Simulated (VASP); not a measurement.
OSZICAR of a VASP run on FeGe (B20):

**OSZICAR**
```
       N       E                     dE             d eps       ncg     rms          rms(c)
DAV:   1     0.995289609666E+03    0.99529E+03   -0.35245E+04  2718   0.433E+03
DAV:   2     0.158768351293E+03   -0.83652E+03   -0.80383E+03  2376   0.101E+03
DAV:   3    -0.450615470174E+02   -0.20383E+03   -0.19475E+03  2376   0.293E+02
DAV:   4    -0.624956694538E+02   -0.17434E+02   -0.17147E+02  2852   0.965E+01
DAV:   5    -0.629759403172E+02   -0.48027E+00   -0.47848E+00  2866   0.185E+01    0.285E+01
DAV:   6    -0.652693066650E+02   -0.22934E+01   -0.97620E+01  3058   0.803E+01    0.242E+01
DAV:   7    -0.569905279851E+02    0.82788E+01   -0.44360E+01  2842   0.606E+01    0.659E+00
DAV:   8    -0.568894135964E+02    0.10111E+00   -0.33248E+00  2750   0.101E+01    0.257E+00
DAV:   9    -0.568260091767E+02    0.63404E-01   -0.25663E-01  3190   0.464E+00    0.110E+00
DAV:  10    -0.568211519745E+02    0.48572E-02   -0.23314E-02  2912   0.124E+00    0.418E-01
DAV:  11    -0.568190261754E+02    0.21258E-02   -0.28772E-03  3396   0.489E-01    0.984E-02
DAV:  12    -0.568190582346E+02   -0.32059E-04   -0.69439E-04  3234   0.288E-01    0.107E-01
DAV:  13    -0.568190722115E+02   -0.13977E-04   -0.54688E-05  2796   0.624E-02    0.845E-02
DAV:  14    -0.568191382362E+02   -0.66025E-04   -0.73850E-05  3202   0.731E-02    0.102E-01
DAV:  15    -0.568191304448E+02    0.77913E-05   -0.59107E-06  2422   0.207E-02    0.101E-01
DAV:  16    -0.568191326675E+02   -0.22227E-05   -0.17393E-07  1470   0.471E-03    0.102E-01
DAV:  17    -0.568190045138E+02    0.12815E-03   -0.34669E-04  2840   0.155E-01    0.730E-02
DAV:  18    -0.568190003480E+02    0.41659E-05   -0.82543E-04  3316   0.215E-01    0.580E-02
DAV:  19    -0.568189757728E+02    0.24575E-04   -0.16968E-04  2860   0.120E-01    0.209E-02
DAV:  20    -0.568189779280E+02   -0.21552E-05   -0.50893E-06  2190   0.222E-02    0.186E-02
DAV:  21    -0.568189734508E+02    0.44772E-05   -0.13303E-05  2686   0.325E-02    0.803E-03
DAV:  22    -0.568189731224E+02    0.32840E-06   -0.65805E-06  2558   0.185E-02
   1 F= -.45344433E+02 E0= -.45337743E+02  d E =-.453444E+02  mag=     1.4267
       N       E                     dE             d eps       ncg     rms          rms(c)
DAV:   1    -0.637941743716E+02   -0.69752E+01   -0.13789E+02  2502   0.141E+02    0.224E+01
DAV:   2    -0.578778099102E+02    0.59164E+01   -0.24779E+01  2808   0.700E+01    0.919E+00
DAV:   3    -0.564422055920E+02    0.14356E+01   -0.65091E+00  2824   0.328E+01    0.795E+00
DAV:   4    -0.554962978483E+02    0.94591E+00   -0.26755E+00  3098   0.153E+01    0.229E+00
DAV:   5    -0.554436278299E+02    0.52670E-01   -0.36209E-01  2576   0.686E+00    0.102E+00
DAV:   6    -0.554403954243E+02    0.32324E-02   -0.26548E-02  3122   0.141E+00    0.466E-01
DAV:   7    -0.554402084255E+02    0.18700E-03   -0.16965E-03  2994   0.360E-01    0.260E-01
DAV:   8    -0.554399936899E+02    0.21474E-03   -0.13533E-03  2802   0.367E-01    0.548E-02
DAV:   9    -0.554399796130E+02    0.14077E-04   -0.10554E-04  2874   0.109E-01    0.160E-02
DAV:  10    -0.554399799614E+02   -0.34845E-06   -0.70101E-06  2292   0.233E-02
   2 F= -.45085330E+02 E0= -.45084066E+02  d E =0.259102E+00  mag=    -0.0002
       N       E                     dE             d eps       ncg     rms          rms(c)
DAV:   1    -0.596467651173E+02   -0.42068E+01   -0.61646E+01  2400   0.116E+02    0.130E+01
DAV:   2    -0.577352380892E+02    0.19115E+01   -0.10185E+01  2536   0.403E+01    0.621E+00
DAV:   3    -0.569976855319E+02    0.73755E+00   -0.32622E+00  2672   0.226E+01    0.554E+00
DAV:   4    -0.565487176341E+02    0.44897E+00   -0.13050E+00  3116   0.119E+01    0.125E+00
DAV:   5    -0.565263650299E+02    0.22353E-01   -0.17249E-01  2600   0.499E+00    0.610E-01
DAV:   6    -0.565232718049E+02    0.30932E-02   -0.10254E-02  3144   0.982E-01    0.214E-01
DAV:   7    -0.565232524259E+02    0.19379E-04   -0.63093E-04  3304   0.219E-01    0.121E-01
DAV:   8    -0.565231603742E+02    0.92052E-04   -0.98741E-04  2936   0.295E-01    0.391E-02
DAV:   9    -0.565231421400E+02    0.18234E-04   -0.93188E-05  2656   0.973E-02    0.578E-03
DAV:  10    -0.565231421577E+02   -0.17661E-07   -0.34997E-06  2280   0.130E-02
   3 F= -.45463355E+02 E0= -.45461831E+02  d E =-.118923E+00  mag=    -0.0000
       N       E                     dE             d eps       ncg     rms          rms(c)
DAV:   1    -0.565153235712E+02    0.78186E-02   -0.75761E-03  2472   0.116E+00    0.150E-01
DAV:   2    -0.565150584387E+02    0.26513E-03   -0.13026E-03  2634   0.470E-01    0.701E-02
DAV:   3    -0.565149686762E+02    0.89762E-04   -0.41461E-04  2626   0.255E-01    0.611E-02
DAV:   4    -0.565149134519E+02    0.55224E-04   -0.16790E-04  3116   0.130E-01    0.152E-02
DAV:   5    -0.565149111515E+02    0.23004E-05   -0.19071E-05  2568   0.513E-02    0.775E-03
DAV:   6    -0.565149111519E+02   -0.38744E-09   -0.97578E-07  1224   0.110E-02
   4 F= -.45463316E+02 E0= -.45461795E+02  d E =-.118883E+00  mag=     0.0000
       N       E                     dE             d eps       ncg     rms          rms(c)
DAV:   1    -0.565126126667E+02    0.22985E-02   -0.59413E-01  2388   0.314E+00    0.135E-01
DAV:   2    -0.565132467598E+02   -0.63409E-03   -0.79701E-03  2884   0.719E-01    0.876E-02
DAV:   3    -0.565131795065E+02    0.67253E-04   -0.23283E-04  3104   0.112E-01    0.402E-02
DAV:   4    -0.565131738263E+02    0.56802E-05   -0.12044E-04  3080   0.107E-01    0.355E-02
DAV:   5    -0.565131599880E+02    0.13838E-04   -0.61752E-05  2584   0.731E-02    0.485E-03
DAV:   6    -0.565131603252E+02   -0.33717E-06   -0.34337E-06  2150   0.193E-02
   5 F= -.45465851E+02 E0= -.45464178E+02  d E =-.253538E-02  mag=    -0.0000
       N       E                     dE             d eps       ncg     rms          rms(c)
DAV:   1    -0.565100196911E+02    0.31403E-02   -0.37271E-01  2388   0.249E+00    0.108E-01
DAV:   2    -0.565104225707E+02   -0.40288E-03   -0.50665E-03  2900   0.574E-01    0.699E-02
DAV:   3    -0.565103810567E+02    0.41514E-04   -0.15966E-04  3196   0.948E-02    0.334E-02
DAV:   4    -0.565103773113E+02    0.37453E-05   -0.94310E-05  2940   0.950E-02    0.307E-02
DAV:   5    -0.565103670106E+02    0.10301E-04   -0.41215E-05  2558   0.593E-02    0.384E-03
DAV:   6    -0.565103672882E+02   -0.27761E-06   -0.24384E-06  1772   0.179E-02
   6 F= -.45466452E+02 E0= -.45464643E+02  d E =-.313611E-02  mag=     0.0000
```

**Question.** Which electronic solver shows in the log?

**Answer.** It is blocked Davidson (ALGO = Normal, or the opening steps of other solvers). The INCAR had ALGO = Normal.

**Question.** How was spin treated?

**Answer.** Collinear spin (ISPIN = 2): the summary line carries one mag value, 0.00 μB in the cell.

**Question.** Can the final energy be trusted as converged?

**Answer.** The run converged. It stopped with EDIFF = 1E-6, NELM = 100, NSW = 40 and EDIFFG = -0.02 after 6 ionic steps (PBEsol GGA, plane waves, VASP's PBE PAW potentials (set 64)). Energy and stress use the plane-wave basis of the starting cell.

The compound is FeGe in the B20 structure. This run relaxes it under an external pressure of 20 GPa. Symmetry was kept, so distortions that lower it aren't found.
